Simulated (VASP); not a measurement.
# KAlTe3 (Pm-3m) in VASP: relaxation of cell and atoms with r2SCAN

Aim: the relaxation of cell and atoms of KAlTe3 with r2SCAN.

Everything below comes from runs of VASP 6.6.1. Logs are shortened: lines on timing, memory, paths and dates and some standing lists are left out, and cuts for length are marked.

## 1. The cell of the first run

It takes space group Pm-3m (No. 221, cubic). Conventional cell: a = 4.550 Å, b = 4.550 Å, c = 4.550 Å, α = 90.00°, β = 90.00°, γ = 90.00°. Within 4.2 Å of K (site symmetry m-3m) lie 12 Te at 3.22 Å and 8 Al at 3.94 Å. Al (site symmetry m-3m) has 6 Te at 2.27 Å within 3.0 Å. Te (site symmetry 4/mmm) has 2 Al at 2.27 Å within 3.0 Å.

## 2. Relaxation of cell and atoms, r2SCAN

The input, POSCAR:

```
KAlTe3
1.0
    4.5500000000      0.0000000000      0.0000000000
    0.0000000000      4.5500000000      0.0000000000
    0.0000000000      0.0000000000      4.5500000000
K Al Te
1 1 3
Direct
    0.0000000000      0.0000000000      0.0000000000
    0.5000000000      0.5000000000      0.5000000000
    0.5000000000      0.5000000000      0.0000000000
    0.0000000000      0.5000000000      0.5000000000
    0.5000000000      0.0000000000      0.5000000000
```

The input, INCAR.step1:

```
SYSTEM = KAlTe3
PREC = Accurate
ENCUT = 600
ISMEAR = -1
SIGMA = 0.05
LREAL = .FALSE.
LASPH = .TRUE.
NELM = 100
GGA = PE
ALGO = Normal
EDIFF = 1E-4
LWAVE = .TRUE.
LCHARG = .FALSE.
```

The input, INCAR.step2:

```
SYSTEM = KAlTe3
PREC = Accurate
ENCUT = 600
EDIFF = 1E-6
ISMEAR = -1
SIGMA = 0.05
LREAL = .FALSE.
LASPH = .TRUE.
NELM = 100
ALGO = Normal
ISIF = 3
LWAVE = .FALSE.
LCHARG = .FALSE.
METAGGA = R2SCAN
LMIXTAU = .TRUE.
IBRION = 2
NSW = 80
EDIFFG = -0.03
ISTART = 1
```

The input, KPOINTS:

```
regular mesh
0
G
  6 6 6
  0 0 0
```

Potentials or basis: VASP PAW PBE potentials, release 64 (K_sv, Al, Te).

Started as:

```bash
$ cat potpaw_PBE.64/K_sv/POTCAR potpaw_PBE.64/Al/POTCAR potpaw_PBE.64/Te/POTCAR > POTCAR
$ cp INCAR.step1 INCAR
$ mpirun -np 1 vasp_std > vasp.out
$ cp INCAR.step2 INCAR
$ mpirun -np 1 vasp_std > vasp.out
```

OUTCAR:

```text
SYSTEM = KAlTe3
   PREC = Accurate
   ENCUT = 600
   EDIFF = 1E-6
   ISMEAR = -1
   LREAL = .FALSE.
   LASPH = .TRUE.
   NELM = 100
   ISIF = 3
   METAGGA = R2SCAN
   IBRION = 2
   NSW = 80
   EDIFFG = -0.03
   ISTART = 1

 ion  position               nearest neighbor table
   1  0.000  0.000  0.000-   3 3.22   4 3.22   5 3.22   4 3.22   5 3.22   3 3.22   4 3.22   4 3.22
                             3 3.22   5 3.22   5 3.22   3 3.22
   2  0.500  0.500  0.500-   3 2.27   4 2.27   5 2.27   3 2.27   5 2.27   4 2.27
   3  0.500  0.500  0.000-   2 2.27   2 2.27   4 3.22   5 3.22   1 3.22   4 3.22   5 3.22   1 3.22
                             5 3.22   5 3.22   1 3.22   4 3.22   4 3.22   1 3.22
   4  0.000  0.500  0.500-   2 2.27   2 2.27   3 3.22   5 3.22   1 3.22   3 3.22   1 3.22   5 3.22
                             1 3.22   1 3.22   3 3.22   5 3.22   3 3.22   5 3.22
   5  0.500  0.000  0.500-   2 2.27   2 2.27   3 3.22   4 3.22   1 3.22   3 3.22   1 3.22   3 3.22
                             4 3.22   3 3.22   1 3.22   4 3.22   1 3.22   4 3.22

  LATTYP: Found a simple cubic cell.
 ALAT       =     4.5500000000

  Lattice vectors:

 A1 = (   4.5500000000,   0.0000000000,   0.0000000000)
 A2 = (   0.0000000000,   4.5500000000,   0.0000000000)
 A3 = (   0.0000000000,   0.0000000000,   4.5500000000)

Analysis of symmetry for initial positions (statically):
=====================================================================
 Subroutine PRICEL returns:
 Original cell was already a primitive cell.

 Routine SETGRP: Setting up the symmetry group for a
 simple cubic supercell.

 Subroutine GETGRP returns: Found 48 space group operations
 (whereof 48 operations were pure point group operations)
 out of a pool of 48 trial point group operations.

The static configuration has the point symmetry O_h .

Analysis of symmetry for dynamics (positions and initial velocities):
=====================================================================
 Subroutine PRICEL returns:
 Original cell was already a primitive cell.

 Routine SETGRP: Setting up the symmetry group for a
 simple cubic supercell.

 Subroutine GETGRP returns: Found 48 space group operations
 (whereof 48 operations were pure point group operations)
 out of a pool of 48 trial point group operations.

The dynamic configuration has the point symmetry O_h .

 Subroutine INISYM returns: Found 48 space group operations
 (whereof 48 operations are pure point group operations),
 and found     1 'primitive' translations

----------------------------------------------------------------------------------------

                                     Primitive cell

  volume of cell :      94.1964

  direct lattice vectors                    reciprocal lattice vectors
     4.550000000  0.000000000  0.000000000     0.219780220  0.000000000  0.000000000
     0.000000000  4.550000000  0.000000000     0.000000000  0.219780220  0.000000000
     0.000000000  0.000000000  4.550000000     0.000000000  0.000000000  0.219780220

  length of vectors
     4.550000000  4.550000000  4.550000000     0.219780220  0.219780220  0.219780220

  position of ions in fractional coordinates (direct lattice)
     0.000000000  0.000000000  0.000000000
     0.500000000  0.500000000  0.500000000
     0.500000000  0.500000000  0.000000000
     0.000000000  0.500000000  0.500000000
     0.500000000  0.000000000  0.500000000

  ion indices of the primitive-cell ions
   primitive index   ion index
                 1           1
                 2           2
                 3           3
                 4           4
                 5           5

----------------------------------------------------------------------------------------

 KPOINTS: regular mesh

Automatic generation of k-mesh.
 Grid dimensions read from file:
 generate k-points for:    6    6    6

 Generating k-lattice:

  Cartesian coordinates                     Fractional coordinates (reciprocal lattice)
     0.036630037  0.000000000  0.000000000     0.166666667  0.000000000  0.000000000
     0.000000000  0.036630037  0.000000000     0.000000000  0.166666667  0.000000000
     0.000000000  0.000000000  0.036630037     0.000000000  0.000000000  0.166666667

  Length of vectors
     0.036630037  0.036630037  0.036630037

  Shift w.r.t. Gamma in fractional coordinates (k-lattice)
     0.000000000  0.000000000  0.000000000

 Subroutine IBZKPT returns following result:
 ===========================================

 Found     20 irreducible k-points:

 Following reciprocal coordinates:
            Coordinates               Weight
  0.000000  0.000000  0.000000      1.000000
  0.166667  0.000000  0.000000      6.000000
  0.333333  0.000000  0.000000      6.000000
  0.500000  0.000000  0.000000      3.000000
  0.166667  0.166667  0.000000     12.000000
  0.333333  0.166667  0.000000     24.000000
[... 12 lines left out ...]
  0.500000  0.500000  0.333333      6.000000
  0.500000  0.500000  0.500000      1.000000
   k-points           NKPTS =     20   k-points in BZ     NKDIM =     20   number of bands    NBANDS=     19
   number of dos      NEDOS =    301   number of ions     NIONS =      5
   total plane-waves  NPLWV =  46656
   dimension x,y,z NGX =    36 NGY =   36 NGZ =   36
   dimension x,y,z NGXF=    72 NGYF=   72 NGZF=   72
   ions per type =               1   1   3
   NGX,Y,Z   is equivalent  to a cutoff of  13.15, 13.15, 13.15 a.u.
   NGXF,Y,Z  is equivalent  to a cutoff of  26.31, 26.31, 26.31 a.u.
 SYSTEM =  KAlTe3
   PREC   = accura    normal or accurate (medium, high low for compatibility)
   ISTART =      1    job   : 0-new  1-cont  2-samecut
   ICHARG =      0    charge: 1-file 2-atom 10-const
   ISPIN  =      1    spin polarized calculation?
   LNONCOLLINEAR =      F non collinear calculations
   LSORBIT =      F    spin-orbit coupling
   LASPH  =      T    aspherical Exc in radial PAW
   ENCUT  =  600.0 eV  44.10 Ry    6.64 a.u.   9.09  9.09  9.09*2*pi/ulx,y,z
   NELM   =    100;   NELMIN=  2; NELMDL=  0     # of ELM steps
   EDIFF  = 0.1E-05   stopping-criterion for ELM
   LREAL  =      F    real-space projection
   EDIFFG = -.3E-01   stopping-criterion for IOM
   NSW    =     80    number of steps for IOM
   IBRION =      2    ionic relax: 0-MD 1-quasi-New 2-CG
   NFREE  =      1    steps in history (QN), initial steepest desc. (CG)
   ISIF   =      3    stress and relaxation
   ISYM   =      2    0-nonsym 1-usesym 2-fastsym
   POTIM  = 0.5000    time-step for ionic-motion
   TEBEG  =    0.0;   TEEND  =   0.0 temperature during run
   PSTRESS=    0.0 pullay stress
   NELECT =      30.0000    total number of electrons
   NUPDOWN=      -1.0000    fix difference up-down
   EMIN   =  10.00;   EMAX   =-10.00  energy-range for DOS
   EFERMI =   0.00;   METHOD = LEGACY
   ISMEAR =    -1;   SIGMA  =   0.05  broadening in eV -4-tet -1-fermi 0-gaus
   EFERMI_NEDOS =   21; number of points for ismear=-14 and -15
   IALGO  =     38    algorithm
   IMIX   =      4    mixing-type and parameters
     AMIX     =   0.40;   BMIX     =  1.00
     AMIX_MAG =   1.60;   BMIX_MAG =  1.00
  volume/ion in A,a.u.               =      18.84       127.13
  Fermi-wavevector in a.u.,A,eV,Ry     =   1.117988  2.112691 17.005887  1.249897
  Thomas-Fermi vector in A             =   2.254615
   LORBIT       =      0    0 simple, 1 ext, 2 COOP (PROOUT), +10 PAW based schemes
   METAGGA = R2SCAN    functional components
   LHFCALC =     F    Hartree Fock is set to
   AEXX    =    0.0000 exact exchange contribution
   IVDW    =     0    specifies the selected vdW correction
   LEPSILON=     F    determine dielectric tensor
   LRPA    =     F    only Hartree local field effects (RPA)
 conjugate gradient relaxation of ions
 non-spin polarized calculation
  energy-cutoff  :      600.00
  volume of cell :       94.20
 maximum number of plane-waves:      3178
   NGX = 19   NGY = 19   NGZ = 19

--------------------------------------- Ionic step        1  -------------------------------------------

 number of electron      30.0000004 magnetization

 Free energy of the ion-electron system (eV)
  ---------------------------------------------------
  ext. energy  EPLUGINS =         0.00000000
  ---------------------------------------------------
  free energy    TOTEN  =       -81.97965396 eV

  energy without entropy =      -81.95028464  energy(sigma->0) =      -81.96496930

 E-fermi :  10.3041     XC(G=0): -11.5745

 val. band max:       10.2953917173   @ k =   0.3333   0.1667   0.1667
 cond. band min:      10.3043598152   @ k =   0.1667   0.0000   0.0000
 fundamental gap:      0.0089680980
 Fermi energy:        10.3041118817

 k-point     1 :       0.0000    0.0000    0.0000
  band No.  band energies     occupation
      1     -21.5548      2.00000
      2      -6.3110      2.00000
      3      -4.4987      2.00000
      4      -4.4987      2.00000
      5      -4.4987      2.00000
      6      -0.6100      2.00000
[... 11 lines left out ...]
     18      12.8465      0.00000
     19      12.8465      0.00000
[... 555 lines left out ...]
 POSITION                                       TOTAL-FORCE (eV/Angst)
 -----------------------------------------------------------------------------------
      0.00000      0.00000      0.00000        -0.000000     -0.000000      0.000000
      2.75044      2.75044      2.75044        -0.000000      0.000000      0.000000
      2.75044      2.75044      0.00000        -0.000000      0.000000      0.000000
      0.00000      2.75044      2.75044         0.000000     -0.000000      0.000000
      2.75044      0.00000      2.75044        -0.000000     -0.000000      0.000000
 -----------------------------------------------------------------------------------
    total drift:                               -0.000000      0.000000      0.000000

  FREE ENERGIE OF THE ION-ELECTRON SYSTEM (eV)
  ---------------------------------------------------
  free  energy   TOTEN  =       -90.7679946397 eV

  energy  without entropy=      -90.7200646496  energy(sigma->0) =      -90.74402964

--------------------------------------- Ionic step        5  -------------------------------------------

 number of electron      30.0000004 magnetization

 Free energy of the ion-electron system (eV)
  ---------------------------------------------------
  ext. energy  EPLUGINS =         0.00000000
  ---------------------------------------------------
  free energy    TOTEN  =       -90.76992616 eV

  energy without entropy =      -90.72276438  energy(sigma->0) =      -90.74634527

 E-fermi :   3.5029     XC(G=0):  -8.9167

 val. band max:        3.4581881215   @ k =   0.5000   0.1667   0.1667
 cond. band min:       3.5059393227   @ k =   0.0000   0.0000   0.0000
 fundamental gap:      0.0477512012
 Fermi energy:         3.5029218031

 k-point     1 :       0.0000    0.0000    0.0000
  band No.  band energies     occupation
      1     -27.8366      2.00000
      2     -10.5542      2.00000
      3     -10.5542      2.00000
      4     -10.5542      2.00000
      5      -8.7621      2.00000
      6      -6.5326      2.00000
[... 11 lines left out ...]
     18       7.7717      0.00000
     19       7.9544      0.00000
[... 438 lines left out ...]
 POSITION                                       TOTAL-FORCE (eV/Angst)
 -----------------------------------------------------------------------------------
      0.00000      0.00000      0.00000        -0.000000     -0.000000      0.000000
      2.74093      2.74093      2.74093        -0.000000      0.000000      0.000000
      2.74093      2.74093      0.00000        -0.000000      0.000000      0.000000
      0.00000      2.74093      2.74093         0.000000     -0.000000      0.000000
      2.74093      0.00000      2.74093        -0.000000     -0.000000      0.000000
 -----------------------------------------------------------------------------------
    total drift:                               -0.000000      0.000000      0.000000

  FREE ENERGIE OF THE ION-ELECTRON SYSTEM (eV)
  ---------------------------------------------------
  free  energy   TOTEN  =       -90.7699261638 eV

  energy  without entropy=      -90.7227643765  energy(sigma->0) =      -90.74634527

 reached required accuracy - stopping structural energy minimisation
```

Run time: 7.6 min. Hardware: 1 thread of AMD EPYC 9R45 (Zen 5), shared host; peak memory 0.23 GiB.

Results:

* Free energy: -90.7699 eV
* Relaxed volume: 32.95 Å³/atom
* Relaxed cell: a = 5.482 Å, b = 5.482 Å, c = 5.482 Å, α = 90.00°, β = 90.00°, γ = 90.00°
* Space group after relaxing (to 0.1 Å): Pm-3m (No. 221)
* Energy gained by relaxing: 1758.1 meV/atom
* Ionic steps: 5
* Pressure after relaxing: 0.0 GPa
* Band gap on the k mesh: zero (bands 15 and 16 overlap by 1.33 eV)

The path:
```tsv
step	energy change (eV)	largest force (eV/Å)	pressure (GPa)	volume (Å³)
1	0.0000	0.0000	66.06	94.20
2	-6.8279	0.0000	-5.39	244.74
3	-8.7872	0.0000	0.47	162.54
4	-8.7883	0.0000	-0.35	166.45
5	-8.7903	0.0000	0.00	164.73
```

Final structure:
```yaml
crystal:
  lattice:
    - [5.48186, 0.00000, 0.00000]
    - [0.00000, 5.48186, 0.00000]
    - [0.00000, 0.00000, 5.48186]
  atoms:
    - { symbol: K, position: [0.00000, 0.00000, 0.00000] }
    - { symbol: Al, position: [0.50000, 0.50000, 0.50000] }
    - { symbol: Te, position: [0.50000, 0.50000, 0.00000] }
    - { symbol: Te, position: [0.00000, 0.50000, 0.50000] }
    - { symbol: Te, position: [0.50000, 0.00000, 0.50000] }
```

Levels at points of the mesh, in eV from the Fermi level:
```csv
k point,band 11,band 12,band 13,band 14,band 15,band 16,band 17,band 18,band 19
"(0.00, 0.00, 0.00)",-1.47,-0.51,-0.51,-0.51,0.00,0.00,0.00,4.27,4.45
"(0.50, 0.00, 0.00)",-1.84,-1.40,-1.40,-1.09,-0.26,-0.26,2.28,3.51,5.51
"(0.50, 0.50, 0.00)",-1.44,-1.44,-1.34,-1.34,-0.59,0.97,3.63,3.63,3.95
"(0.50, 0.50, 0.50)",-3.03,-0.56,-0.56,1.03,1.03,1.03,3.32,3.32,3.32
```

Caveat: the volume moved by over 15 % at a fixed basis, so the end points are rough; the PAW data sets were made with another functional, which shifts forces and pressure a little; spin-orbit coupling is left out, which moves the levels of the heavy elements.

The gap in the log of VASP goes by the Fermi energy; the results here count the filled bands.